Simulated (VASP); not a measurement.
Input of a VASP 6.6.1 run:

The input INCAR:

```
SYSTEM = MoSeS
PREC     = Accurate       ! precision mode
ENCUT    = 520            ! plane-wave cutoff, eV
EDIFF    = 1E-6           ! SCF threshold, eV
ISMEAR   = 0              ! smearing method
SIGMA    = 0.04           ! smearing width, eV
LREAL    = .FALSE.        ! projectors in reciprocal space
LASPH    = .TRUE.         ! aspherical terms in the spheres
NELM     = 100            ! most SCF steps
ALGO     = Fast           ! electronic algorithm
ISIF     = 2              ! what is computed and relaxed
LWAVE    = .FALSE.        ! write WAVECAR
LCHARG   = .FALSE.        ! write CHGCAR
LDIPOL   = .TRUE.       
IDIPOL   = 3            
DIPOL    = 0.5 0.5 0.619
GGA      = PS             ! functional
IVDW     = 12             ! dispersion correction
NBANDS   = 20             ! bands
```

The input KPOINTS:

```
Automatic mesh
0
G
  12 12 1
  0 0 0
```

Contents of POSCAR:

```
MoSeS
1.0
    3.1236310588      0.0000000000      0.0000000000
   -1.5618155294      2.7051438490      0.0000000000
    0.0000000000      0.0000000000     24.5400000000
S Mo Se
1 1 1
Direct
    0.0000000000      0.0000000000      0.5539709092
    0.3333333333      0.6666666667      0.6168509571
    0.0000000000      0.0000000000      0.6871364133
```

Potentials or basis: VASP PAW PBE potentials, release 64 (S, Mo_sv, Se).

Run with:

```bash
$ cat potpaw_PBE.64/S/POTCAR potpaw_PBE.64/Mo_sv/POTCAR potpaw_PBE.64/Se/POTCAR > POTCAR
$ mpirun -np 1 vasp_std > vasp.out
```

Problem. What does it give for the band gap on the k mesh?

Solution. 1.64 eV, indirect (least direct gap 2.00 eV).

Problem. Estimate the largest force.

Solution. 0.122 eV/Å.

Problem. Estimate the dispersion energy per atom.

Solution. -0.279 eV.

Forces on the atoms (eV/Å):
```
S    0.000  0.000 -0.122
Mo   0.000  0.000  0.066
Se   0.000  0.000  0.057
```

Caveat: the PAW data sets were made with another functional, which shifts forces and pressure a little. Expect the measured gap to be larger: semilocal functionals such as PBEsol lack the derivative discontinuity.

Cost: the PBEsol+D3(BJ) single point behind this (3 atoms in its input) needed 2.3 min of wall time on one MPI rank of Intel Xeon Platinum 8488C (Sapphire Rapids). The host was shared with other jobs.
